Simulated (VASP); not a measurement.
A 71-atom supercell of GaN (wurtzite) holds C on the N site with a neighbouring Ga vacancy in charge state -2. It is relaxed twice: without spin polarisation (closed shell, 0 μB), and spin-polarised with the total moment held at 2 μB. These are PBE GGA, VASP's PBE PAW potentials (set 64) (plane waves; VASP) values and carry that method's errors. Numerical set-up: PREC = Normal, LREAL = Auto, ISYM = 0, NELECT = 286.0, EDIFF = 1E-5, 400 eV cut-off, 1×1×1 Γ-centred mesh, Gaussian smearing of 0.050 eV, potentials Ga N C.

The cell is charged, with a uniform compensating background. The supercell is sampled at Γ alone, which is coarse: total energies, pressure and levels can be off, energies of defects by several tenths of an eV.

Q: Which spin state lies lower, and by how much?

A: In this cell at Γ, the closed-shell state with 0 μB lies lower, by 0.05 eV. That is too little to settle the order at this sampling, and an open-shell state with 0 μB wasn't tried.

The cell is a supercell with a defect, built from GaN (wurtzite).
